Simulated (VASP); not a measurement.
# Sc4F in VASP: single point with PBEsol

Aim: the single point of Sc4F with PBEsol.

Program: VASP 6.6.1. These are calculated values, not measurements. Logs are shortened: lines on timing, memory, paths and dates and some standing lists are left out, and cuts for length are marked.

## 1. The slab as given

The cell holds a slab with vacuum, 5 atoms: a = 3.310 Å, b = 3.310 Å, c = 26.848 Å, α = 90.00°, β = 90.00°, γ = 60.00°.

The cell was built by a generator and needn't be a form met in nature.

## 2. Single point, PBEsol

The input, INCAR:

```
  PREC = Accurate
  ENCUT = 520
  EDIFF = 1E-6
  ISMEAR = -1
  SIGMA = 0.1
  LREAL = False
  LASPH = True
  NELM = 100
  ALGO = Normal
  ISIF = 2
  LWAVE = False
  LCHARG = False
  LDIPOL = True
  IDIPOL = 3
  DIPOL = 0.5 0.5 0.518
  GGA = PS
  NBANDS = 34
```

The input, KPOINTS:

```
regular mesh
0
Gamma
  10 10 1
```

The input, POSCAR:

```
Sc4F
1.0
    3.3100000000      0.0000000000      0.0000000000
    1.6550000000      2.8665440865      0.0000000000
    0.0000000000      0.0000000000     26.8484231482
Sc F
4 1
Direct
    0.6666666667      0.6666666667      0.3352152173
    0.0000000000      0.0000000000      0.4334731294
    0.6666666667      0.6666666667      0.5291266485
    0.0000000000      0.0000000000      0.6246079371
    0.3333333333      0.3333333333      0.6654524179
```

Potentials or basis: VASP PAW PBE potentials, release 64 (Sc_sv, F).

Command:

```bash
> cat potpaw_PBE.64/Sc_sv/POTCAR potpaw_PBE.64/F/POTCAR > POTCAR
> mpirun -np 1 vasp_std > vasp.out
```

OUTCAR:

```text
PREC = Accurate
   ENCUT = 520
   EDIFF = 1E-6
   ISMEAR = -1
   LREAL = False
   LASPH = True
   NELM = 100
   ISIF = 2
   GGA = PS

 ion  position               nearest neighbor table
   1  0.667  0.667  0.335-   2 3.26   2 3.26   2 3.26
   2  0.000  0.000  0.433-   3 3.20   3 3.20   3 3.20   1 3.26   1 3.26   1 3.26
   3  0.667  0.667  0.529-   4 3.20   4 3.20   4 3.20   2 3.20   2 3.20   2 3.20
   4  0.000  0.000  0.625-   5 2.20   5 2.20   5 2.20   3 3.20   3 3.20   3 3.20
   5  0.333  0.333  0.665-   4 2.20   4 2.20   4 2.20

  LATTYP: Found a hexagonal cell.
 ALAT       =     3.3100000000
 C/A-ratio  =     8.1113060871

  Lattice vectors:

 A1 = (  -1.6550000000,  -2.8665440865,   0.0000000000)
 A2 = (   3.3100000000,   0.0000000000,   0.0000000000)
 A3 = (   0.0000000000,   0.0000000000,  26.8484231482)

Analysis of symmetry for initial positions (statically):
=====================================================================
 Subroutine PRICEL returns:
 Original cell was already a primitive cell.

 Routine SETGRP: Setting up the symmetry group for a
 hexagonal supercell.

 Subroutine GETGRP returns: Found  6 space group operations
 (whereof  6 operations were pure point group operations)
 out of a pool of 24 trial point group operations.

The static configuration has the point symmetry C_3v.

Analysis of symmetry for dynamics (positions and initial velocities):
=====================================================================
 Subroutine PRICEL returns:
 Original cell was already a primitive cell.

 Routine SETGRP: Setting up the symmetry group for a
 hexagonal supercell.

 Subroutine GETGRP returns: Found  6 space group operations
 (whereof  6 operations were pure point group operations)
 out of a pool of 24 trial point group operations.

The dynamic configuration has the point symmetry C_3v.

 Subroutine INISYM returns: Found  6 space group operations
 (whereof  6 operations are pure point group operations),
 and found     1 'primitive' translations

----------------------------------------------------------------------------------------

                                     Primitive cell

  volume of cell :     254.7448

  direct lattice vectors                    reciprocal lattice vectors
     3.310000000  0.000000000  0.000000000     0.302114804 -0.174426063  0.000000000
     1.655000000  2.866544086  0.000000000     0.000000000  0.348852126  0.000000000
     0.000000000  0.000000000 26.848423148     0.000000000  0.000000000  0.037246135

  length of vectors
     3.310000000  3.310000000 26.848423148     0.348852126  0.348852126  0.037246135

  position of ions in fractional coordinates (direct lattice)
     0.666666667  0.666666667  0.335215217
     0.000000000  0.000000000  0.433473129
     0.666666667  0.666666667  0.529126648
     0.000000000  0.000000000  0.624607937
     0.333333333  0.333333333  0.665452418

  ion indices of the primitive-cell ions
   primitive index   ion index
                 1           1
                 2           2
                 3           3
                 4           4
                 5           5

----------------------------------------------------------------------------------------

 KPOINTS: regular mesh

Automatic generation of k-mesh.
 Grid dimensions read from file:
 generate k-points for:   10   10    1

 Generating k-lattice:

  Cartesian coordinates                     Fractional coordinates (reciprocal lattice)
     0.030211480 -0.017442606  0.000000000     0.100000000  0.000000000  0.000000000
     0.000000000  0.034885213  0.000000000     0.000000000  0.100000000  0.000000000
     0.000000000  0.000000000  0.037246135     0.000000000  0.000000000  1.000000000

  Length of vectors
     0.034885213  0.034885213  0.037246135

  Shift w.r.t. Gamma in fractional coordinates (k-lattice)
     0.000000000  0.000000000  0.000000000

 Subroutine IBZKPT returns following result:
 ===========================================

 Found     14 irreducible k-points:

 Following reciprocal coordinates:
            Coordinates               Weight
  0.000000  0.000000  0.000000      1.000000
  0.100000  0.000000  0.000000      6.000000
  0.200000  0.000000  0.000000      6.000000
  0.300000  0.000000  0.000000      6.000000
  0.400000 -0.000000  0.000000      6.000000
  0.500000  0.000000  0.000000      3.000000
  0.200000  0.100000  0.000000      6.000000
  0.300000  0.100000  0.000000     12.000000
  0.400000  0.100000  0.000000     12.000000
  0.500000  0.100000  0.000000     12.000000
  0.400000  0.200000  0.000000      6.000000
  0.500000  0.200000  0.000000     12.000000
 -0.400000  0.200000  0.000000      6.000000
 -0.400000  0.300000  0.000000      6.000000
   k-points           NKPTS =     14   k-points in BZ     NKDIM =     14   number of bands    NBANDS=     34
   number of dos      NEDOS =    301   number of ions     NIONS =      5
   total plane-waves  NPLWV = 156800
   dimension x,y,z NGX =    28 NGY =   28 NGZ =  200
   dimension x,y,z NGXF=    56 NGYF=   56 NGZF=  400
   ions per type =               4   1
   NGX,Y,Z   is equivalent  to a cutoff of  14.06, 14.06, 12.38 a.u.
   NGXF,Y,Z  is equivalent  to a cutoff of  28.13, 28.13, 24.77 a.u.
 SYSTEM =  unknown system
   PREC   = accura    normal or accurate (medium, high low for compatibility)
   ISTART =      0    job   : 0-new  1-cont  2-samecut
   ICHARG =      2    charge: 1-file 2-atom 10-const
   ISPIN  =      1    spin polarized calculation?
   LNONCOLLINEAR =      F non collinear calculations
   LSORBIT =      F    spin-orbit coupling
   LASPH  =      T    aspherical Exc in radial PAW
   ENCUT  =  520.0 eV  38.22 Ry    6.18 a.u.   6.15  6.15 49.92*2*pi/ulx,y,z
   NELM   =    100;   NELMIN=  2; NELMDL= -5     # of ELM steps
   EDIFF  = 0.1E-05   stopping-criterion for ELM
   LREAL  =      F    real-space projection
   EDIFFG = 0.1E-04   stopping-criterion for IOM
   NSW    =      0    number of steps for IOM
   IBRION =     -1    ionic relax: 0-MD 1-quasi-New 2-CG
   NFREE  =      0    steps in history (QN), initial steepest desc. (CG)
   ISIF   =      2    stress and relaxation
   ISYM   =      2    0-nonsym 1-usesym 2-fastsym
   POTIM  = 0.5000    time-step for ionic-motion
   TEBEG  =    0.0;   TEEND  =   0.0 temperature during run
   PSTRESS=    0.0 pullay stress
   NELECT =      51.0000    total number of electrons
   NUPDOWN=      -1.0000    fix difference up-down
   EMIN   =  10.00;   EMAX   =-10.00  energy-range for DOS
   EFERMI =   0.00;   METHOD = LEGACY
   ISMEAR =    -1;   SIGMA  =   0.10  broadening in eV -4-tet -1-fermi 0-gaus
   EFERMI_NEDOS =   21; number of points for ismear=-14 and -15
   IALGO  =     38    algorithm
   IMIX   =      4    mixing-type and parameters
     AMIX     =   0.40;   BMIX     =  1.00
     AMIX_MAG =   1.60;   BMIX_MAG =  1.00
  volume/ion in A,a.u.               =      50.95       343.82
  Fermi-wavevector in a.u.,A,eV,Ry     =   0.957701  1.809792 12.479133  0.917190
  Thomas-Fermi vector in A             =   2.086742
   LORBIT       =      0    0 simple, 1 ext, 2 COOP (PROOUT), +10 PAW based schemes
   GGA     = PS    functional components
   LHFCALC =     F    Hartree Fock is set to
   AEXX    =    0.0000 exact exchange contribution
   IVDW    =     0    specifies the selected vdW correction
   LEPSILON=     F    determine dielectric tensor
   LRPA    =     F    only Hartree local field effects (RPA)
 non-spin polarized calculation
  energy-cutoff  :      520.00
  volume of cell :      254.74
 maximum number of plane-waves:      6894
 NGX is ok and might be reduce to    28
   NGX = 13   NGY = 13   NGZ = 99

 dipolmoment           0.000000      0.000000      0.000902 electrons x Angstroem

 number of electron      51.0000000 magnetization

 dipolmoment           0.000000      0.000000     -0.004369 electrons x Angstroem

 Free energy of the ion-electron system (eV)
  ---------------------------------------------------
  ext. energy  EPLUGINS =         0.00000000
  ---------------------------------------------------
  free energy    TOTEN  =       -32.54575120 eV

  energy without entropy =      -32.25228917  energy(sigma->0) =      -32.39902018

 E-fermi :  -0.5059     XC(G=0):  -4.7228

 val. band max:       -0.5146820336   @ k =  -0.4000   0.2000   0.0000
 cond. band min:      -0.4926705049   @ k =   0.5000   0.2000   0.0000
 fundamental gap:      0.0220115288
 Fermi energy:        -0.5059109323

 k-point     1 :       0.0000    0.0000    0.0000
  band No.  band energies     occupation
      1     -50.3579      2.00000
      2     -50.1654      2.00000
      3     -49.6577      2.00000
      4     -49.4886      2.00000
      5     -29.2848      2.00000
      6     -28.9645      2.00000
[... 26 lines left out ...]
     33       1.1467      0.00000
     34       1.2870      0.00000

 k-point     2 :       0.1000    0.0000    0.0000
  band No.  band energies     occupation
      1     -50.3541      2.00000
      2     -50.1621      2.00000
      3     -49.6543      2.00000
      4     -49.4856      2.00000
      5     -29.2789      2.00000
      6     -28.9653      2.00000
[... 26 lines left out ...]
     33       1.2472      0.00000
     34       1.2951      0.00000

 k-point     3 :       0.2000    0.0000    0.0000
  band No.  band energies     occupation
      1     -50.3441      2.00000
      2     -50.1537      2.00000
      3     -49.6454      2.00000
      4     -49.4776      2.00000
      5     -29.2777      2.00000
      6     -29.0543      2.00000
[... 26 lines left out ...]
     33       1.3301      0.00000
     34       1.4555      0.00000

 k-point     4 :       0.3000    0.0000    0.0000
  band No.  band energies     occupation
      1     -50.3317      2.00000
      2     -50.1432      2.00000
      3     -49.6344      2.00000
      4     -49.4678      2.00000
      5     -29.3313      2.00000
      6     -29.1002      2.00000
[... 26 lines left out ...]
     33       1.4473      0.00000
     34       1.6329      0.00000

 k-point     5 :       0.4000   -0.0000    0.0000
  band No.  band energies     occupation
      1     -50.3217      2.00000
      2     -50.1347      2.00000
      3     -49.6255      2.00000
      4     -49.4599      2.00000
      5     -29.4125      2.00000
      6     -29.0934      2.00000
[... 251 lines left out ...]
 k-point    12 :       0.5000    0.2000    0.0000
  band No.  band energies     occupation
      1     -50.3179      2.00000
      2     -50.1315      2.00000
      3     -49.6221      2.00000
      4     -49.4568      2.00000
      5     -29.3910      2.00000
      6     -29.0871      2.00000
[... 26 lines left out ...]
     33       1.4618      0.00000
     34       1.8235      0.00000

 k-point    13 :      -0.4000    0.2000    0.0000
  band No.  band energies     occupation
      1     -50.3148      2.00000
      2     -50.1289      2.00000
      3     -49.6194      2.00000
      4     -49.4544      2.00000
      5     -29.4082      2.00000
      6     -29.0857      2.00000
[... 26 lines left out ...]
     33       1.5733      0.00000
     34       1.9360      0.00000

 k-point    14 :      -0.4000    0.3000    0.0000
  band No.  band energies     occupation
      1     -50.3136      2.00000
      2     -50.1279      2.00000
      3     -49.6183      2.00000
      4     -49.4534      2.00000
      5     -29.3886      2.00000
      6     -29.1164      2.00000
[... 26 lines left out ...]
     33       1.5791      0.00000
     34       1.8681      0.00000

------------------------ aborting loop because EDIFF is reached ----------------------------------------

 vacuum level on the upper side and lower side of the slab       (xc-potential included)        -0.140         0.035

  FORCE on cell =-STRESS in cart. coord.  units (eV):
  Direction    XX          YY          ZZ          XY          YZ          ZX
  --------------------------------------------------------------------------------------
  -------------------------------------------------------------------------------------
  Total       -2.4084483     -2.4084483     -0.9585138     -0.0000000      0.0000000      0.0000000
  in kB      -15.1475539    -15.1475539     -6.0284205     -0.0000000      0.0000000      0.0000000
  external PRESSURE =     -12.1078427 kB  Pullay stress =       0.0000000 kB

 VOLUME and BASIS-vectors are now :
 -----------------------------------------------------------------------------
  energy-cutoff  :      520.00
  volume of cell :      254.74
      direct lattice vectors                 reciprocal lattice vectors
     3.310000000  0.000000000  0.000000000     0.302114804 -0.174426063  0.000000000
     1.655000000  2.866544086  0.000000000     0.000000000  0.348852126  0.000000000
     0.000000000  0.000000000 26.848423148     0.000000000  0.000000000  0.037246135

 POSITION                                       TOTAL-FORCE (eV/Angst)
 -----------------------------------------------------------------------------------
      3.31000      1.91103      9.00000        -0.000000     -0.000000      0.372028
      0.00000      0.00000     11.63807        -0.000000     -0.000000     -0.389276
      3.31000      1.91103     14.20622         0.000000     -0.000000      0.007571
      0.00000      0.00000     16.76974        -0.000000     -0.000000     -0.033790
      1.65500      0.95551     17.86635        -0.000000      0.000000      0.043466
 -----------------------------------------------------------------------------------
    total drift:                               -0.000001     -0.000000      0.000890

  FREE ENERGIE OF THE ION-ELECTRON SYSTEM (eV)
  ---------------------------------------------------
  free  energy   TOTEN  =       -32.5457511959 eV

  energy  without entropy=      -32.2522891687  energy(sigma->0) =      -32.39902018

 vacuum level on the upper side and lower side of the slab         3.101         3.185
```

Wall time 3.7 min (1 thread of Intel Xeon Platinum 8559C (Emerald Rapids), shared host); peak memory 0.42 GiB.

Results:

```yaml
Free_energy: -32.5458 eV
Largest_force: 0.389 eV/Å
Band_gap_on_the_k_mesh: none (metal or under the smearing width)
```

Forces on the atoms (eV/Å):
```
Sc   0.000  0.000  0.372
Sc   0.000  0.000 -0.389
Sc   0.000  0.000  0.008
Sc   0.000  0.000 -0.034
F    0.000  0.000  0.043
```

Caveat: the PAW data sets were made with another functional, which shifts forces and pressure a little; an odd number of electrons without spin polarisation forces a metal; a magnetic or distorted state may lie lower.
